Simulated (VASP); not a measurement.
Given:

```yaml
crystal:
  lattice:
    - [0.03401, 2.26717, 2.26717]
    - [2.30117, 0.00000, 2.30117]
    - [2.26717, 2.26717, 0.03401]
  atoms:
    - { symbol: Hf, position: [0.00000, 0.00000, 0.00000] }
    - { symbol: N, position: [0.50000, 0.50000, 0.50000] }
```

The numbers are results of PBE GGA, VASP's PBE PAW potentials (set 64) (plane waves; VASP), not measurements. Run with 600 eV cut-off, 14×14×14 Γ-centred mesh, first-order Methfessel-Paxton smearing of 0.10 eV, potentials Hf_pv N.

**Question.** Give the stress tensor in GPa (positive for a compressed cell).

**Answer.** 
```
-0.03   0.00  -3.13
 0.00   0.10   0.00
-3.13   0.00  -0.03
```
The pressure is its mean diagonal, 0.01 GPa.

The compound is HfN in the rock salt structure. This cell was strained or had an atom moved on purpose. The electron count is odd and the run is not spin-polarised, which forces a metal.
